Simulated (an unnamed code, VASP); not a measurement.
# Si2MoP4 (MoSi2P4 bilayer, AA'): VASP beside the unnamed code, part 2 of 2

Wanted: the spread between two codes on one cell, functional and k mesh. Of the first pair: The structure shown is the start of the unnamed-code relaxation below; VASP solves that cell, so the two are compared at the walk's first step.

VASP 6.6.1 and the unnamed code.

So far: Set-up; the unnamed code: relaxation, PBE with D3(BJ).

**3. VASP: single point, PBE with D3(BJ), start cell, pair 1**

Level of this step: PBE with D3(BJ); plane waves and PAW (P, Si, Mo_sv) (VASP).

The same cell, functional, mesh and smearing now go to VASP, with its own data sets.

Lines of VASP's logs that name or quote its potential files are left out.

The input, INCAR:

```
SYSTEM = Si2MoP4
PREC = Accurate
ENCUT = 400
EDIFF = 1E-06
NELM = 120
ISMEAR = -1
SIGMA = 0.05
LREAL = .FALSE.
ALGO = Normal
GGA = PE
IVDW = 12
NBANDS = 56
LASPH = .TRUE.
LORBIT = 11
LWAVE = .FALSE.
LCHARG = .FALSE.
ISIF = 2
LDIPOL = .TRUE.
IDIPOL = 3
DIPOL = 0.5 0.5 0.5
LVHAR = .TRUE.
GGA_COMPAT = .FALSE.
EFERMI = MIDGAP
NELMDL = -8
KPAR = 4
```

The input, POSCAR:

```
Si2MoP4
1.0
    3.4800000000      0.0000000000      0.0000000000
   -1.7400000000      3.0137680000      0.0000000000
    0.0000000000      0.0000000000     70.4274460000
P Si Mo
8 4 2
Direct
    0.0000001105      0.0000000553      0.3599448928
    0.3333334439      0.6666667219      0.3990551851
    0.3333334439      0.6666667219      0.4381712848
    0.0000001105      0.0000000553      0.4772815771
    0.3333334439      0.6666667219      0.5227184087
    0.0000001105      0.0000000553      0.5618287010
    0.0000001105      0.0000000553      0.6009448007
    0.3333334439      0.6666667219      0.6400550930
    0.3333334439      0.6666667219      0.3690952743
    0.3333334439      0.6666667219      0.4681311956
    0.0000001105      0.0000000553      0.5318687902
    0.0000001105      0.0000000553      0.6309047115
    0.0000001105      0.0000000553      0.4186132350
    0.3333334439      0.6666667219      0.5813867508
```

The input, KPOINTS:

```
Automatic mesh
0
Gamma
12 12 1
0 0 0
```

The projector-augmented-wave data sets are P, Si and Mo_sv (PBE family, release 64).

Launch:

```
mpirun -np 4 vasp_std
```

Numbers of over 12 decimals in the logs are rounded to 6 here.

Log:

```text
[banner, memory and clock lines left out]
running    4 mpi-ranks, on    1 nodes
 distrk:  each k-point on    1 cores,    4 groups
 distr:  one band on    1 cores,    1 groups

 POSCAR found type information on POSCAR P SiMo
 POSCAR found :  3 types and      14 ions
 LDA part: xc-table for (Slater+PW92), standard interpolation
|                                                                             |
|           W    W    AA    RRRRR   N    N  II  N    N   GGGG   !!!           |
|           W    W   A  A   R    R  NN   N  II  NN   N  G    G  !!!           |
|           W    W  A    A  R    R  N N  N  II  N N  N  G       !!!           |
|           W WW W  AAAAAA  RRRRR   N  N N  II  N  N N  G  GGG   !            |
|           WW  WW  A    A  R   R   N   NN  II  N   NN  G    G                |
|           W    W  A    A  R    R  N    N  II  N    N   GGGG   !!!           |
|                                                                             |
|     One of the lattice vectors is very long (>50 A), but AMIN is rather     |
|     large. This can spoil convergence since charge sloshing might occur     |
|     along the long lattice vector. If problems with convergence are         |
|     observed, try to decrease AMIN to a smaller value (e.g. 0.01).          |
|     Note: This warning only applies if the self-consistency cycle is        |
|     used.                                                                   |
|                                                                             |

 POSCAR, INCAR and KPOINTS ok, starting setup
 FFT: planning ... GRIDC
 FFT: planning ... GRID_SOFT
 FFT: planning ... GRID
 WAVECAR not read
 entering main loop
       N       E                     dE             d eps       ncg     rms          rms(c)
DAV:   1     0.583709394374E+03    0.58371E+03   -0.32451E+04  2496   0.945E+02
DAV:   2    -0.379443843371E+02   -0.62165E+03   -0.60573E+03  2840   0.246E+02
DAV:   3    -0.895717742694E+02   -0.51627E+02   -0.50625E+02  2472   0.683E+01
DAV:   4    -0.914626492412E+02   -0.18909E+01   -0.18755E+01  3040   0.136E+01
DAV:   5    -0.915106517642E+02   -0.48003E-01   -0.47951E-01  2832   0.212E+00
DAV:   6    -0.915123327421E+02   -0.16810E-02   -0.16805E-02  3088   0.380E-01
DAV:   7    -0.915123926366E+02   -0.59894E-04   -0.59887E-04  2880   0.629E-02
DAV:   8    -0.915123955723E+02   -0.29358E-05   -0.29353E-05  2704   0.119E-02    0.328E+01
DAV:   9    -0.884149485608E+02    0.30974E+01   -0.18678E+01  2392   0.165E+01    0.123E+01
DAV:  10    -0.879378871571E+02    0.47706E+00   -0.85282E+00  2592   0.147E+01    0.106E+01
DAV:  11    -0.872925244150E+02    0.64536E+00   -0.40072E+00  2608   0.889E+00    0.248E+00
DAV:  12    -0.872242280800E+02    0.68296E-01   -0.11460E+00  2704   0.499E+00    0.118E+00
DAV:  13    -0.871841700565E+02    0.40058E-01   -0.18260E-01  2728   0.269E+00    0.718E-01
DAV:  14    -0.871870590883E+02   -0.28890E-02   -0.60900E-02  2744   0.880E-01    0.353E-01
[...]
DAV:  23    -0.871856527387E+02   -0.36288E-04   -0.63015E-06  2136   0.803E-03    0.192E-02
DAV:  24    -0.871856663157E+02   -0.13577E-04   -0.11746E-06  1648   0.463E-03    0.150E-02
DAV:  25    -0.871857050857E+02   -0.38770E-04   -0.65052E-06  2256   0.120E-02    0.889E-03
DAV:  26    -0.871857168871E+02   -0.11801E-04   -0.17370E-06  1832   0.389E-03    0.682E-03
DAV:  27    -0.871857241108E+02   -0.72236E-05   -0.29596E-07  1568   0.199E-03    0.598E-03
DAV:  28    -0.871857369902E+02   -0.12879E-04   -0.39633E-07  1512   0.261E-03    0.573E-03
DAV:  29    -0.871857495648E+02   -0.12575E-04   -0.96131E-07  1624   0.237E-03    0.836E-03
DAV:  30    -0.871857503962E+02   -0.83142E-06   -0.80250E-08  1440   0.108E-03
   1 F= -.92820946E+02 E0= -.92815871E+02  d E =-.101503E-01
```

Parts of OUTCAR (step 3):

```text
ion  position               nearest neighbor table
   1  0.000  0.000  0.360-   9 2.11   9 2.11   9 2.11
   2  0.333  0.667  0.399-   9 2.11  13 2.44  13 2.44  13 2.44   3 2.75
   3  0.333  0.667  0.438-  10 2.11  13 2.44  13 2.44  13 2.44   2 2.75
   4  0.000  0.000  0.477-  10 2.11  10 2.11  10 2.11
   5  0.333  0.667  0.523-  11 2.11  11 2.11  11 2.11
   6  0.000  0.000  0.562-  11 2.11  14 2.44  14 2.44  14 2.44   7 2.75
   7  0.000  0.000  0.601-  12 2.11  14 2.44  14 2.44  14 2.44   6 2.75
   8  0.333  0.667  0.640-  12 2.11  12 2.11  12 2.11
   9  0.333  0.667  0.369-   1 2.11   2 2.11   1 2.11   1 2.11
  10  0.333  0.667  0.468-   4 2.11   3 2.11   4 2.11   4 2.11
  11  0.000  0.000  0.532-   5 2.11   6 2.11   5 2.11   5 2.11
  12  0.000  0.000  0.631-   8 2.11   7 2.11   8 2.11   8 2.11
  13  0.000  0.000  0.419-   3 2.44   2 2.44   3 2.44   3 2.44   2 2.44   2 2.44
  14  0.333  0.667  0.581-   6 2.44   7 2.44   6 2.44   6 2.44   7 2.44   7 2.44

  LATTYP: Found a hexagonal cell.
 ALAT       =     3.4800000000
 C/A-ratio  =    20.2377718391

 Subroutine GETGRP returns: Found 12 space group operations
 (whereof  6 operations were pure point group operations)

The static configuration has the point symmetry C_3v.
 The point group associated with its full space group is D_3d.

 Found     19 irreducible k-points:

   k-points           NKPTS =     19   k-points in BZ     NKDIM =     19   number of bands    NBANDS=     56

   dimension x,y,z NGX =    24 NGY =   24 NGZ =  480
   dimension x,y,z NGXF=    48 NGYF=   48 NGZF=  960

   ENCUT  =  400.0 eV  29.40 Ry    5.42 a.u.   5.67  5.67114.85*2*pi/ulx,y,z

   NELECT =      84.0000    total number of electrons

 k-points in reciprocal lattice and weights: Automatic mesh
   0.00000000  0.00000000  0.00000000       0.007
   0.08333333  0.00000000  0.00000000       0.042
   0.16666667  0.00000000  0.00000000       0.042
   0.25000000  0.00000000  0.00000000       0.042
   0.33333333  0.00000000  0.00000000       0.042
   0.41666667  0.00000000  0.00000000       0.042
   0.50000000  0.00000000  0.00000000       0.021
   0.08333333  0.08333333  0.00000000       0.042
   0.16666667  0.08333333  0.00000000       0.083
[...]
0.33333333  0.25000000  0.00000000       0.083
   0.33333333  0.33333333  0.00000000       0.014

 dipolmoment           0.000000      0.000000      0.000041 electrons x Angstroem

 average (electrostatic) potential at core
       1 -89.5953       2 -89.0828       3 -89.1029       4 -89.6498       5 -89.6497
       6 -89.1027       7 -89.0823       8 -89.5947       9 -91.0680      10 -91.0834
      11 -91.0833      12 -91.0674      13 -82.3137      14 -82.3133

 E-fermi :  -0.8127

 k-point     1 :       0.0000    0.0000    0.0000
  band No.  band energies     occupation
    ...
     37      -2.3461      2.00000
     38      -2.3461      2.00000
     39      -1.7684      2.00000
     40      -1.2586      1.99973
     41      -1.0795      1.99040
     42      -0.7468      0.42232
     43       0.8124      0.00000
     44       0.8124      0.00000
     45       0.8536      0.00000
     46       0.8536      0.00000
    ...

 k-point     2 :       0.0833    0.0000    0.0000
  band No.  band energies     occupation
    ...
     38      -2.4299      2.00000
     39      -1.6477      2.00000
     40      -1.2376      1.99959
     41      -1.0729      1.98906
     42      -0.8102      0.97498
     43       0.7082      0.00000
     44       0.8071      0.00000
     45       0.8839      0.00000
     46       0.9697      0.00000
     47       1.0980      0.00000
    ...

 k-point     3 :       0.1667    0.0000    0.0000
  band No.  band energies     occupation
    ...
     38      -2.5903      2.00000
     39      -1.7599      2.00000
     40      -1.4596      2.00000
     41      -1.3352      1.99994
     42      -1.2449      1.99965
     43       0.3987      0.00000
     44       0.5583      0.00000
     45       0.5608      0.00000
     46       0.7104      0.00000
     47       1.5234      0.00000
    ...

 Edisp (eV)   -5.63520

  Total      11.21715    11.21715    33.46694    -0.00000     0.00000     0.00000
  in kB      24.33112    24.33111    72.59315    -0.00000     0.00000     0.00000
  external pressure =       40.42 kB  Pullay stress =        0.00 kB

  energy-cutoff  :      400.00
  volume of cell :      738.64
      direct lattice vectors                 reciprocal lattice vectors
     3.480000000  0.000000000  0.000000000     0.287356322  0.165905272  0.000000000
    -1.740000000  3.013768000  0.000000000     0.000000000  0.331810544  0.000000000
     0.000000000  0.000000000 70.427446000     0.000000000  0.000000000  0.014199010

 POSITION                                       TOTAL-FORCE (eV/Angst)
 -----------------------------------------------------------------------------------
      0.00000      0.00000     25.35000        -0.000000     -0.000000     -3.470716
      0.00000      2.00918     28.10444        -0.000000     -0.000000      1.755634
      0.00000      2.00918     30.85928        -0.000000      0.000000     -1.785654
      0.00000      0.00000     33.61372         0.000000     -0.000000      3.389879
      0.00000      2.00918     36.81372        -0.000000     -0.000000     -3.389879
      0.00000      0.00000     39.56816         0.000000     -0.000000      1.785654
      0.00000      0.00000     42.32301         0.000000     -0.000000     -1.755634
      0.00000      2.00918     45.07745         0.000000      0.000000      3.470716
      0.00000      2.00918     25.99444        -0.000000      0.000000      0.963583
      0.00000      2.00918     32.96928        -0.000000     -0.000000     -0.865435
      0.00000      0.00000     37.45816        -0.000000      0.000000      0.865435
      0.00000      0.00000     44.43301        -0.000000     -0.000000     -0.963583
      0.00000      0.00000     29.48186        -0.000000     -0.000000      0.052492
      0.00000      2.00918     40.94558         0.000000     -0.000000     -0.052492
 -----------------------------------------------------------------------------------
    total drift:                               -0.001480     -0.000854      0.005794

  FREE ENERGIE OF THE ION-ELECTRON SYSTEM (eV)
  ---------------------------------------------------
  free  energy   TOTEN  =       -92.8209464488 eV

  energy  without entropy=      -92.8107961599  energy(sigma->0) =      -92.81587130

 vacuum level on the upper side and lower side of the slab         4.183         4.182

 total charge
# of ion       s       p       d       tot
------------------------------------------
    1        1.018   1.675   0.000   2.693
    2        1.031   1.551   0.000   2.583
    3        1.032   1.551   0.000   2.582
    4        1.021   1.669   0.000   2.691
    5        1.021   1.669   0.000   2.691
    6        1.032   1.551   0.000   2.582
    7        1.031   1.551   0.000   2.583
    8        1.018   1.675   0.000   2.693
    9        0.744   1.026   0.000   1.771
   10        0.745   1.026   0.000   1.771
   11        0.745   1.026   0.000   1.771
   12        0.744   1.026   0.000   1.771
   13        2.290   6.195   4.042  12.526
   14        2.290   6.195   4.042  12.526
--------------------------------------------------
tot         15.763  29.387   8.083  53.234

[... 3 further parts left out ...]
```

**4. Side by side**

Known differences besides the potentials themselves: the unnamed code cuts the interaction across the vacuum, VASP repeats the sheet with a dipole correction (LDIPOL); the cutoff is 420 eV in the unnamed code and 400 eV in VASP. Total energies have different zeros and are not compared.

Forces on 8 of the 14 atoms, those with the largest forces and the largest differences (eV/Å; atoms numbered as in POSCAR):

```csv
atom,"unnamed code x, y, z","VASP x, y, z"
P1,"0.000, 0.000, -3.475","0.000, 0.000, -3.471"
P2,"0.000, 0.000, 1.776","0.000, 0.000, 1.756"
P3,"0.000, 0.000, -1.809","0.000, 0.000, -1.786"
P4,"0.000, 0.000, 3.396","0.000, 0.000, 3.390"
P5,"0.000, 0.000, -3.396","0.000, 0.000, -3.390"
P6,"0.000, 0.000, 1.809","0.000, 0.000, 1.786"
P7,"0.000, 0.000, -1.776","0.000, 0.000, -1.756"
P8,"0.000, 0.000, 3.475","0.000, 0.000, 3.471"
```

The forces differ by 8.1 meV/Å r.m.s., which is 0.7 % of the r.m.s. force of 1.225 eV/Å (both taken over all components). Where the cell holds vacuum, a pressure given here is an average over it and none of the material.

**5. The unnamed code: relaxation, PBE with D3(BJ)**

This run makes the geometry at which the two programs are then compared.

The structure compared here is the end of the unnamed-code relaxation.

This is the run of step 2 again, met here at its other cell.

**6. VASP: single point, PBE with D3(BJ), relaxed cell, pair 2**

The same cell, functional, mesh and smearing now go to VASP, with its own data sets.

INCAR is that of step 3.

The input, POSCAR:

```
Si2MoP4
1.0
    3.4129914572      0.0000000000      0.0000000000
   -1.7064957286      2.9557373049      0.0000000000
    0.0000000000      0.0000000000     70.4274456885
P Si Mo
8 4 2
Direct
    0.9999999999      1.0000000000      0.3446692517
    0.3333333333      0.6666666666      0.3912581426
    0.3333333333      0.6666666666      0.4319572199
    0.9999999999      1.0000000000      0.4784851469
    0.3333333333      0.6666666666      0.5215148531
    0.9999999999      1.0000000000      0.5680427801
    0.9999999999      1.0000000000      0.6087418574
    0.3333333333      0.6666666666      0.6553307483
    0.3333333333      0.6666666666      0.3595105125
    0.3333333333      0.6666666666      0.4636651117
    0.9999999999      1.0000000000      0.5363348883
    0.9999999999      1.0000000000      0.6404894875
    0.9999999999      1.0000000000      0.4116043545
    0.3333333333      0.6666666666      0.5883956455
```

KPOINTS is that of step 3.

Launch:

```
mpirun -np 4 vasp_std
```

Log:

```text
[banner, memory and clock lines left out]
running    4 mpi-ranks, on    1 nodes
[...]
LDA part: xc-table for (Slater+PW92), standard interpolation
 [... a notice as in an earlier step ...]

 POSCAR, INCAR and KPOINTS ok, starting setup
[...]
entering main loop
       N       E                     dE             d eps       ncg     rms          rms(c)
DAV:   1     0.556103961684E+03    0.55610E+03   -0.32349E+04  2480   0.948E+02
DAV:   2    -0.449494647069E+02   -0.60105E+03   -0.58465E+03  2856   0.243E+02
DAV:   3    -0.926578161781E+02   -0.47708E+02   -0.47050E+02  2480   0.659E+01
DAV:   4    -0.944693930192E+02   -0.18116E+01   -0.17981E+01  3032   0.132E+01
[...]
DAV:  27    -0.909561785409E+02   -0.13490E-05   -0.11676E-08  1488   0.329E-04    0.357E-04
DAV:  28    -0.909561808479E+02   -0.23070E-05   -0.28089E-08  1576   0.333E-04    0.219E-04
DAV:  29    -0.909561811306E+02   -0.28270E-06   -0.53055E-10  1472   0.164E-04
   1 F= -.96360249E+02 E0= -.96360244E+02  d E =-.984296E-05
```

OUTCAR, selected parts (step 6):

```text
 Edisp (eV)   -5.40407

  Total      -0.32515    -0.32515    -0.46026     0.00000     0.00000     0.00000
  in kB      -0.73324    -0.73324    -1.03794     0.00000     0.00000     0.00000
  external pressure =       -0.83 kB  Pullay stress =        0.00 kB

 POSITION                                       TOTAL-FORCE (eV/Angst)
 -----------------------------------------------------------------------------------
      3.41299      0.00000     24.27418         0.000000      0.000000      0.029755
     -0.00000      1.97049     27.55531         0.000000      0.000000     -0.022883
     -0.00000      1.97049     30.42164        -0.000000      0.000000      0.023293
      3.41299      0.00000     33.69849        -0.000000      0.000000     -0.030469
     -0.00000      1.97049     36.72896         0.000000      0.000000      0.030469
      3.41299      0.00000     40.00580         0.000000     -0.000000     -0.023293
      3.41299      0.00000     42.87213        -0.000000      0.000000      0.022883
     -0.00000      1.97049     46.15327        -0.000000     -0.000000     -0.029755
     -0.00000      1.97049     25.31941         0.000000      0.000000     -0.014041
     -0.00000      1.97049     32.65475         0.000000     -0.000000      0.013256
      3.41299      0.00000     37.77270        -0.000000      0.000000     -0.013256
      3.41299      0.00000     45.10804        -0.000000      0.000000      0.014041
      3.41299      0.00000     28.98824         0.000000      0.000000     -0.001048
     -0.00000      1.97049     41.43920         0.000000      0.000000      0.001048
 -----------------------------------------------------------------------------------
    total drift:                                0.000001      0.000001     -0.000000

  FREE ENERGIE OF THE ION-ELECTRON SYSTEM (eV)
  ---------------------------------------------------
  free  energy   TOTEN  =       -96.3602491637 eV

  energy  without entropy=      -96.3602393207  energy(sigma->0) =      -96.36024424

[... 1 part as in an earlier step ...]

[... 2 further parts left out ...]
[key lines of the parts left out:]
E-fermi :  -0.5089
```

**7. Side by side**

Both answers:

```csv
quantity,unnamed code,VASP,difference
gap on the k mesh (eV),0.849,0.855,-0.005
```

The largest component of a force difference here is 32 meV/Å. A gap on the mesh is an upper bound, since the band edges may lie between its points. Where the cell holds vacuum, a pressure given here is an average over it and none of the material.

**8. Results**

```yaml
r_m_s_force_difference_single_point_pbe_with_d3_bj_start_cell_pair_1: 0.66 % of the r.m.s. force
r_m_s_force_difference_single_point_pbe_with_d3_bj_relaxed_cell_pair_2: 13 meV/Å
```

What this shows: The r.m.s. force difference is 13 meV/Å (single point, PBE with D3(BJ), relaxed cell, pair 2), beyond the 12 meV/Å picked in this series as the mark of a large difference. What causes the difference of the single point, PBE with D3(BJ), relaxed cell, pair 2 pair stays open here. How closely two codes agree says nothing of how well the functional describes the real material.

[Lines on the potential files, build, host, timing and source positions are cut from VASP's logs without a mark.]

[Logs are printed without paths, hosts, clocks, repeated set-up lines and the standing remarks that a program may print on its own settings, such as how far it seeks lower states.]

[Hosts, paths, dates, database ids (printed as entryN), source tags and the programs' standing remarks are cut or masked in the printed files.]

[VASP runs that did not converge can be left out without a line of their own.]
